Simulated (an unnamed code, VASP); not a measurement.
## WSeS in two plane-wave programs

One calculation is typed for both programs; each brings its own data sets. How far apart do they land? The cell is taken from a series of runs on this material, whose earlier steps may have relaxed, scaled, displaced or heated it; both programs get it as it stands.

Calculated with the unnamed code; plane waves, with VASP 6.6.1 beside it; LDA.

### Step 1. Starting point

The cell holds 3 atoms: 1 W, 1 S and 1 Se. Its edges and angles: a = 3.185 Å, b = 3.185 Å, c = 29.700 Å, α = 90.0°, β = 90.0°, γ = 120.0°. Vacuum lies along c.

### Step 2. VASP: single point, LDA, pair 1

With cell and atoms fixed, the geometry can't cause a difference; cores, projectors, grids and the points listed under the comparison can.

Lines of VASP's logs that name or quote its potential files are left out.

Input file INCAR:

```
SYSTEM = WSeS
PREC = Accurate
ENCUT = 520
EDIFF = 1E-06
NELM = 120
ISMEAR = -1
SIGMA = 0.02
LREAL = .FALSE.
ALGO = Normal
GGA = PW92
NBANDS = 15
LASPH = .TRUE.
LORBIT = 11
LWAVE = .FALSE.
LCHARG = .FALSE.
ISIF = 2
LDIPOL = .TRUE.
IDIPOL = 3
DIPOL = 0.5 0.5 0.501
LVHAR = .TRUE.
GGA_COMPAT = .FALSE.
EFERMI = MIDGAP
NELMDL = -8
KPAR = 2
```

Input file POSCAR:

```
WSeS
1.0
    3.1853941413      0.0000000000      0.0000000000
   -1.5926970707      2.7586322474      0.0000000000
    0.0000000000      0.0000000000     29.7000000000
W S Se
1 1 1
Direct
    0.3333333333      0.6666666667      0.5028869934
    0.6666666666      0.3333333334      0.5543018499
    0.6666666666      0.3333333334      0.4456981501
```

Input file KPOINTS:

```
Automatic mesh
0
Gamma
9 9 1
0 0 0
```

The projector-augmented-wave data sets are W, S and Se (LDA family, release 64).

On the command line:

```bash
$ mpirun -np 2 vasp_std
```

Numbers of over 12 decimals in the logs are rounded to 6 here.

Output:

```text
[banner, memory and clock lines left out]
running    2 mpi-ranks, on    1 nodes
 distrk:  each k-point on    1 cores,    2 groups
 distr:  one band on    1 cores,    1 groups

 POSCAR found type information on POSCAR W S Se
 POSCAR found :  3 types and       3 ions
|                                                                             |
|               ----> ADVICE to this user running VASP <----                  |
|                                                                             |
|     You enforced a specific xc type in the INCAR file but a different       |
|     [... a line on the potential file left out ...]
|     I HOPE YOU KNOW WHAT YOU ARE DOING!                                     |
|                                                                             |

 LDA part: xc-table for (Slater(with rela. corr.)+PW92), standard interpolation
 POSCAR, INCAR and KPOINTS ok, starting setup
 FFT: planning ... GRIDC
 FFT: planning ... GRID_SOFT
 FFT: planning ... GRID
 WAVECAR not read
 entering main loop
       N       E                     dE             d eps       ncg     rms          rms(c)
DAV:   1     0.136962359577E+03    0.13696E+03   -0.56408E+03   360   0.842E+02
DAV:   2    -0.894922106319E+01   -0.14591E+03   -0.13561E+03   620   0.153E+02
DAV:   3    -0.260612167757E+02   -0.17112E+02   -0.16983E+02   507   0.688E+01
DAV:   4    -0.263916428261E+02   -0.33043E+00   -0.32900E+00   480   0.123E+01
DAV:   5    -0.263991164799E+02   -0.74737E-02   -0.74699E-02   494   0.175E+00
DAV:   6    -0.263994164131E+02   -0.29993E-03   -0.29991E-03   488   0.353E-01
DAV:   7    -0.263994310511E+02   -0.14638E-04   -0.14638E-04   508   0.730E-02
DAV:   8    -0.263994319882E+02   -0.93712E-06   -0.93706E-06   488   0.174E-02    0.262E+01
DAV:   9    -0.254146168773E+02    0.98482E+00   -0.24418E+00   536   0.114E+01    0.111E+01
DAV:  10    -0.252721156560E+02    0.14250E+00   -0.11330E+00   465   0.778E+00    0.536E+00
DAV:  11    -0.251921637175E+02    0.79952E-01   -0.16336E-01   437   0.366E+00    0.806E-01
DAV:  12    -0.251913685654E+02    0.79515E-03   -0.28869E-02   493   0.117E+00    0.436E-01
DAV:  13    -0.251899942446E+02    0.13743E-02   -0.73243E-03   486   0.581E-01    0.122E-01
DAV:  14    -0.251900849818E+02   -0.90737E-04   -0.50994E-04   486   0.184E-01    0.764E-02
[...]
DAV:  20    -0.251909783126E+02   -0.67190E-04   -0.34343E-06   477   0.714E-03    0.280E-03
DAV:  21    -0.251910108457E+02   -0.32533E-04   -0.13686E-06   445   0.430E-03    0.132E-03
DAV:  22    -0.251910219893E+02   -0.11144E-04   -0.22692E-07   419   0.214E-03    0.112E-03
DAV:  23    -0.251910313354E+02   -0.93461E-05   -0.38869E-07   393   0.191E-03    0.662E-04
DAV:  24    -0.251910347248E+02   -0.33894E-05   -0.88866E-08   376   0.998E-04    0.421E-04
DAV:  25    -0.251910388203E+02   -0.40955E-05   -0.12345E-07   355   0.870E-04    0.339E-04
DAV:  26    -0.251910398873E+02   -0.10670E-05   -0.22344E-08   383   0.455E-04    0.207E-04
DAV:  27    -0.251910408769E+02   -0.98956E-06   -0.22365E-08   362   0.396E-04
   1 F= -.25191041E+02 E0= -.25191041E+02  d E =-.396642E-21
```

OUTCAR, selected parts (step 2):

```text
ion  position               nearest neighbor table
   1  0.333  0.667  0.503-   2 2.39   2 2.39   2 2.39   3 2.50   3 2.50   3 2.50
   2  0.667  0.333  0.554-   1 2.39   1 2.39   1 2.39
   3  0.667  0.333  0.446-   1 2.50   1 2.50   1 2.50

  LATTYP: Found a hexagonal cell.
 ALAT       =     3.1853941413
 C/A-ratio  =     9.3238069396

 Subroutine GETGRP returns: Found  6 space group operations
 (whereof  6 operations were pure point group operations)

The static configuration has the point symmetry C_3v.

 Found     12 irreducible k-points:

   k-points           NKPTS =     12   k-points in BZ     NKDIM =     12   number of bands    NBANDS=     15

   dimension x,y,z NGX =    24 NGY =   24 NGZ =  224
   dimension x,y,z NGXF=    48 NGYF=   48 NGZF=  448

   ENCUT  =  520.0 eV  38.22 Ry    6.18 a.u.   5.92  5.92 55.22*2*pi/ulx,y,z

   NELECT =      18.0000    total number of electrons

 k-points in reciprocal lattice and weights: Automatic mesh
   0.00000000  0.00000000  0.00000000       0.012
   0.11111111  0.00000000  0.00000000       0.074
   0.22222222  0.00000000  0.00000000       0.074
   0.33333333  0.00000000  0.00000000       0.074
   0.44444444  0.00000000  0.00000000       0.074
   0.11111111  0.11111111  0.00000000       0.074
   0.22222222  0.11111111  0.00000000       0.148
   0.33333333  0.11111111  0.00000000       0.148
   0.44444444  0.11111111  0.00000000       0.074
   0.22222222  0.22222222  0.00000000       0.074
   0.33333333  0.22222222  0.00000000       0.148
   0.33333333  0.33333333  0.00000000       0.025

 dipolmoment           0.000000      0.000000      0.033248 electrons x Angstroem

 average (electrostatic) potential at core
       1 -49.1336       2 -95.0656       3 -67.5382

 E-fermi :  -2.3506

 k-point     1 :       0.0000    0.0000    0.0000
  band No.  band energies     occupation
    ...
      5      -5.9919      2.00000
      6      -5.6006      2.00000
      7      -4.5095      2.00000
      8      -4.5095      2.00000
      9      -3.4642      2.00000
     10      -0.1711      0.00000
     11      -0.1711      0.00000
     12       0.1231      0.00000
     13       0.1231      0.00000
     14       1.3723      0.00000
    ...

 k-point     2 :       0.1111    0.0000    0.0000
  band No.  band energies     occupation
    ...
      5      -5.9154      2.00000
      6      -5.8367      2.00000
      7      -4.7754      2.00000
      8      -4.5349      2.00000
      9      -3.5276      2.00000
     10      -0.6089      0.00000
     11      -0.3735      0.00000
     12      -0.1604      0.00000
     13       0.2272      0.00000
     14       1.7623      0.00000
    ...

 k-point     3 :       0.2222    0.0000    0.0000
  band No.  band energies     occupation
    ...
      5      -6.8015      2.00000
      6      -5.7844      2.00000
      7      -4.9322      2.00000
      8      -4.8649      2.00000
      9      -3.9860      2.00000
     10      -1.2029      0.00000
     11      -0.5493      0.00000
     12      -0.2150      0.00000
     13       0.8543      0.00000
     14       2.4611      0.00000
    ...

  Total       -0.0710858     -0.0710858     -0.0371795      0.0000000      0.0000000      0.0000000
  in kB       -0.4363955     -0.4363955     -0.2282446      0.0000000      0.0000000      0.0000000
  external PRESSURE =      -0.3670119 kB  Pullay stress =       0.0000000 kB

  energy-cutoff  :      520.00
  volume of cell :      260.98
      direct lattice vectors                 reciprocal lattice vectors
     3.185394141  0.000000000  0.000000000     0.313932894  0.181249241  0.000000000
    -1.592697071  2.758632247  0.000000000     0.000000000  0.362498481  0.000000000
     0.000000000  0.000000000 29.700000000     0.000000000  0.000000000  0.033670034

 POSITION                                       TOTAL-FORCE (eV/Angst)
 -----------------------------------------------------------------------------------
     -0.00000      1.83909     14.93574         0.000000      0.000000      0.031334
      1.59270      0.91954     16.46276        -0.000000     -0.000000     -0.022736
      1.59270      0.91954     13.23724        -0.000000      0.000000     -0.008598
 -----------------------------------------------------------------------------------
    total drift:                                0.000000     -0.000000     -0.000270

  FREE ENERGIE OF THE ION-ELECTRON SYSTEM (eV)
  ---------------------------------------------------
  free  energy   TOTEN  =       -25.1910408769 eV

  energy  without entropy=      -25.1910408769  energy(sigma->0) =      -25.19104088

 vacuum level on the upper side and lower side of the slab         2.727         2.043

 total charge
# of ion       s       p       d       tot
------------------------------------------
    1        0.562   0.693   4.311   5.566
    2        1.355   2.362   0.000   3.717
    3        1.481   2.376   0.075   3.932
--------------------------------------------------
tot          3.398   5.431   4.386  13.215

[... 3 further parts left out ...]
```

### Step 3. The unnamed code: single point, LDA, pair 1

The unnamed code runs on its PAW soft_1 files.

The same cell, functional (in two slightly different forms), mesh and smearing now go to the unnamed code, which takes its cutoff from its data sets.

Input file input.yaml:

```yaml
crystal:
  lattice:
    - [3.1853941413, 0.0, 0.0]
    - [-1.5926970707, 2.7586322474, 0.0]
    - [0.0, 0.0, 29.7]
  atoms:
    - { symbol: W, position: [0.3333333333, 0.6666666667, 0.5028869934] }
    - { symbol: S, position: [0.6666666667, 0.3333333333, 0.5543018499] }
    - { symbol: Se, position: [0.6666666667, 0.3333333333, 0.4456981501] }
  periodic: [true, true, false]
kpoints:
  mp_grid: { grid: [9, 9, 1] }
  band_path:
    path:
      - [0, 0, 0]
      - [0.5, 0, 0]
      - [0.3333333333333, 0.3333333333333, 0]
      - [0, 0, 0]
    npoints: 10
hamiltonian:
  xc: lda
  pseudopotentials: { kind: paw, paw: { folder: soft_1 }, xc_functional: pbe }
scf:
  occupations: { method: fermi_dirac, width: 0.02 }
  n_extra_bands: 5
output:
  eigenvalues: true
  forces: true
  stress: true
  write_density: true
  write_potential: true
  elf: true
  volumetric_format: npy
```

On the command line:

```bash
$ dft run input.yaml --threads 3 --pin off --max-ram 92160MiB --backend cuda --events-out ev --progress --plain --runs-dir out --devices 1 --max-vram 13GiB
```

Output:

```text
scf.n_extra_bands = 5 over 18 filled bands (N_el = 36.0): the run solves 23 bands
GPUs: using 1 of 1 available (devices: 1).
Engine: dft, x86_64-unknown-linux-gnu
Pseudopotentials: kind: paw
Pseudopotential: W, paw, valence charge 14, recommended cutoff 420 eV (normal), soft_1/W.paw
Pseudopotential: S, paw, valence charge 6, recommended cutoff 420 eV (normal), soft_1/S.paw
Pseudopotential: Se, paw, valence charge 16, recommended cutoff 420 eV (normal), soft_1/Se.paw
Functional definition: SPW92
  exchange = slater_x
  correlation = pw_c
device memory: the entry about to start is reckoned to put 1.8 GiB on a device that reports 57.9 GiB free (of which the cap on the GPU budget leaves the run 13.0 GiB)
GPU FFT provider: cuFFT
GPU libraries: cuBLAS 13.8.2, cuFFT 12.4.0, cuSOLVER 12.3.4
Crystal: 3 atoms, lattice volume = 260.984 Å³
Basis set: ecut = 420 eV, 5127 PW (Γ)
Bands: 23, of which v1, the nominal top of the filled ones, is band 18 counted from 1 (17 counted from 0)
Symmetry: 6 space group operations
Space group: P3m1 (ITA 156), of the structure as read, at distance tolerance 6.4e-5 Å
k-points: 12 of 81 (time reversal used)
Non-local potential: W, projectors of the file, l = 0: 3, l = 1: 2, l = 2: 2, l = 3: 1
Non-local potential: S, projectors of the file, l = 0: 2, l = 1: 2, l = 2: 1
Non-local potential: Se, projectors of the file, l = 0: 2, l = 1: 2, l = 2: 3, l = 3: 1
PAW form: soft (Blöchl's): semilocal exchange-correlation on the pseudo side does not see the compensation charge
PAW frozen core: W, regenerated for the run's functional, and the local potential with it (the file was generated under x = pbe(κ = 0.804, μ = 0.219515), c = pbe(β = 0.066725))
PAW frozen core: S, regenerated for the run's functional, and the local potential with it (the file was generated under x = pbe(κ = 0.804, μ = 0.219515), c = pbe(β = 0.066725))
PAW frozen core: Se, regenerated for the run's functional, and the local potential with it (the file was generated under x = pbe(κ = 0.804, μ = 0.219515), c = pbe(β = 0.066725))
PAW one-centre angular grid: W, 590 points (default); XC on 64 Gauss nodes
PAW one-centre angular grid: S, 110 points (default); XC on 64 Gauss nodes
PAW one-centre angular grid: Se, 590 points (default); XC on 64 Gauss nodes
Initial density: superposition of atomic densities (neutral atoms: chi_scale 0, normalization atom)
Initial wavefunctions: pseudopotential atomic-orbital guess
GPU buffer pool allocated for 115200 grid points (all kernels)
GPU transforms: local potential and band sums: pruned to the plane-wave sphere, on 24×24×200
Functional: x = slater, c = lda
SCF iter   1: F=—  HF=-16386.099111 eV  |F-HF|=—  |Δ(HF+E_count)|=         —  Δρ=1.80e-2  dr2=1.58e0  ethr=3.10e-3  ⟨swp⟩=18.8  Hψ=2618  notcnv=0
preconditioner: auto → Resta (q_TF=auto, 1.961 Å⁻¹)  ε∞=2.1  [insulator: Δε(μ)=1.795 eV  Ē_g=9.514 eV  σ=0.020 eV  W_gap=1.00  n_scr=18 (ndim 8)  ℏωp=9.8 eV  f_vac=0.758  D(μ)=0.00/eV (n_scr^D=0)  ε∞_Penn≈2.1  vacuum switching on, ρ_ref=6.6e-3 e/Å³]
SCF iter   2: F=—  HF=-16385.785114 eV  |F-HF|=—  |Δ(HF+E_count)|=   3.14e-1  Δρ=1.02e-2  dr2=1.31e0  ethr=3.10e-3  ⟨swp⟩=4.2  Hψ=623  notcnv=0  defer=12
SCF iter   3: F=—  HF=-16385.772154 eV  |F-HF|=—  |Δ(HF+E_count)|=   1.30e-2  Δρ=7.46e-3  dr2=1.39e0  ethr=3.10e-3  ⟨swp⟩=4.1  Hψ=468  notcnv=0  defer=12
SCF iter   4: F=—  HF=-16385.638388 eV  |F-HF|=—  |Δ(HF+E_count)|=   1.34e-1  Δρ=2.45e-3  dr2=9.27e-3  ethr=3.10e-3  ⟨swp⟩=3.4  Hψ=472  notcnv=0  defer=12
SCF iter   5: F=—  HF=-16385.642910 eV  |F-HF|=—  |Δ(HF+E_count)|=   4.52e-3  Δρ=8.58e-4  dr2=6.24e-3  ethr=2.57e-5  ⟨swp⟩=4.1  Hψ=718  notcnv=0  defer=12
SCF iter   6: F=—  HF=-16385.641805 eV  |F-HF|=—  |Δ(HF+E_count)|=   1.10e-3  Δρ=4.47e-4  dr2=8.01e-4  ethr=1.73e-5  ⟨swp⟩=3.0  Hψ=513  notcnv=0  defer=12
SCF iter   7: F=—  HF=-16385.641839 eV  |F-HF|=—  |Δ(HF+E_count)|=   3.39e-5  Δρ=3.41e-4  dr2=8.84e-4  ethr=2.23e-6  ⟨swp⟩=3.3  Hψ=644  notcnv=0  defer=12
SCF iter   8: F=—  HF=-16385.641559 eV  |F-HF|=—  |Δ(HF+E_count)|=   2.80e-4  Δρ=1.68e-4  dr2=2.08e-4  ethr=2.23e-6  ⟨swp⟩=1.8  Hψ=374  notcnv=0  defer=12
SCF iter   9: F=—  HF=-16385.641580 eV  |F-HF|=—  |Δ(HF+E_count)|=   2.11e-5  Δρ=2.79e-5  dr2=5.80e-6  ethr=5.79e-7  ⟨swp⟩=3.4  Hψ=496  notcnv=0  defer=12
SCF iter  10: F=—  HF=-16385.641772 eV  |F-HF|=—  |Δ(HF+E_count)|=   1.93e-4  Δρ=5.59e-6  dr2=2.05e-7  ethr=1.61e-8  ⟨swp⟩=2.8  Hψ=462  notcnv=0  defer=12
SCF iter  11: F=-16385.641772 eV  HF=-16385.641772 eV  |F-HF|=3.62e-9  |Δ(HF+E_count)|=   2.57e-8  Δρ=1.12e-6  dr2=2.52e-9  ethr=2.78e-10  ⟨swp⟩=29.6  Hψ=3418  notcnv=0
SCF 1 converged in 11 iterations: F = -16385.641772 eV  dr2 = 2.52e-9
  greatest PAW one-centre occupation: 1.000 electrons in one spin orbital (limit 2), on the Se atom at site 2 (counted from 0), in its partial waves of l = 2
device memory: the entry about to start is reckoned to put 2.0 GiB on a device that reports 55.2 GiB free (of which the cap on the GPU budget leaves the run 13.0 GiB)
NSCF: frozen V_eff on 31 k-points, pencils in batches of 32, up to order 104
WARN: The output density's exchange-correlation potential varies sharply where the density is thin. Do not read a vacuum level from v_tot or v_xc, or from such a field of the output density. On a cell that repeats whose density bears no net charge and no dipole along the vacuum's axis use v_es (v_loc + v_h of the components); under efield.dipole_correction with no amplitude use v_es + v_field, which holds any externa [...]
SCF converged after 11 iterations
Free energy (F): -16385.641772 eV
Harris-Foulkes:  -16385.641772 eV  (|F-HF|=3.62e-9)
Internal energy: -16385.641772 eV  (E = F + TS)
E sigma→0 (E₀):  -16385.641772 eV
Fermi energy:    -4.739450 eV
--- Per-component energies (eV) ---
  E_band       = -1152.687599
  E_kinetic    = 643.189171
  E_local      = -82685.605224  (includes V_loc(G=0)·N_el)
  E_nonlocal   = -334.120023
  E_hartree    = 41001.268790
  E_xc         = -440.288172
  E_vxc        = -406.929055  (∫ρ·V_xc dr)
  E_paw        = -10947.184935  (= ΣΔE_a)
  E_vpaw       = -371.759698  (= ΣTr[D̂ρ^β])
  E_aug_tail   = -0.000210  (compensation charges beyond the density's cutoff)
  E_ewald      = 36374.445024
  E_core_change = 2.653807  (= ΣΔE_core)
  E_smearing   = -0.000000  (= −TS)
  E_closure    = -0.000000  (closes the sum)
  Σ components = -16385.641772   (vs F -16385.641772, Δ=0.00e0)
--- Forces (eV/Å), atoms counted from 1 ---
  atom   1  W     -0.00000000     0.00000000    -0.00266574
  atom   2  S      0.00000000     0.00000000     0.00054900
  atom   3  Se     0.00000000    -0.00000000     0.00214817
  max |Σ_I F_I| component: 3.14e-5 eV/Å
--- 2D stress c σ (N/m, compression-positive) ---
        0.009346       0.000000       0.000000
        0.000000       0.009346       0.000000
        0.000000       0.000000       0.000000
  P = ½ c Tr σ = 0.0093 N/m
--- Band table (eV; the first three rows and the last of 12) ---
  k-point 0: bands = [... 14 lower, -7.9934, -6.8859, -6.8859, -5.8348, -2.5567, -2.5567, -2.2758, -2.2758, ... 1 higher]
  k-point 1: bands = [... 14 lower, -8.2192, -7.1513, -6.9209, -5.8984, -3.0044, -2.7565, -2.5475, -2.1644, ... 1 higher]
  k-point 2: bands = [... 14 lower, -8.1691, -7.3094, -7.2570, -6.3592, -3.5877, -2.9325, -2.5957, -1.5255, ... 1 higher]
  k-point 11: bands = [... 14 lower, -9.4505, -8.9896, -8.0067, -5.6724, -3.7895, -2.5729, -1.6806, -0.0878, ... 1 higher]
```

Wall time 6.7 s (1 × NVIDIA H100 80GB HBM3 (shared by up to 6 runs) with 3 threads of AMD EPYC 7R13 (Zen 3), shared host); peak memory 0.96 GiB.

### Step 4. Differences

Known differences besides the potentials themselves: the unnamed code cuts the interaction across the vacuum, VASP repeats the sheet with a dipole correction (LDIPOL); the data sets hold 36 valence electrons in the unnamed code (on its PAW soft_1 files) and 18 in VASP; the cutoff is 420 eV in the unnamed code and 520 eV in VASP; VASP's log shows a relativistic correction to its local exchange, the unnamed code's none. Total energies have different zeros and are not compared.

Both answers:

```csv
quantity,unnamed code,VASP,difference
gap on the k mesh (eV),1.883,1.884,-0.001
```

The largest component of a force difference here is 34 meV/Å. A gap on the mesh is an upper bound, since the band edges may lie between its points; neither run holds spin-orbit coupling, which can move the band edges of a compound of W. Where the cell holds vacuum, a pressure given here is an average over it and none of the material.

### Step 5. Further runs

Further runs change the set-up of one program: the unnamed code's method, potentials or start, or VASP's data sets, cutoff or form of LDA. The table gives the unnamed code less VASP for each quantity, since a change that brings one quantity closer may part another.

| run | r.m.s. force difference (meV/Å) | gap on the k mesh (eV) |
| --- | --- | --- |
| as above | 14 | -0.0014 |
| VASP with the data sets W, S and Se_sv_GW and a cutoff of 620 eV | 13 | -0.0030 |

(Continued in part 2 of 2.)

[Lines on the potential files, build, host, timing and source positions are cut from VASP's logs without a mark.]

[Logs are printed without paths, hosts, clocks, repeated set-up lines and the standing remarks that a program may print on its own settings, such as how far it seeks lower states.]

[Hosts, paths, dates, database ids (printed as entryN), source tags and the programs' standing remarks are cut or masked in the printed files.]

[VASP runs that did not converge can be left out without a line of their own.]
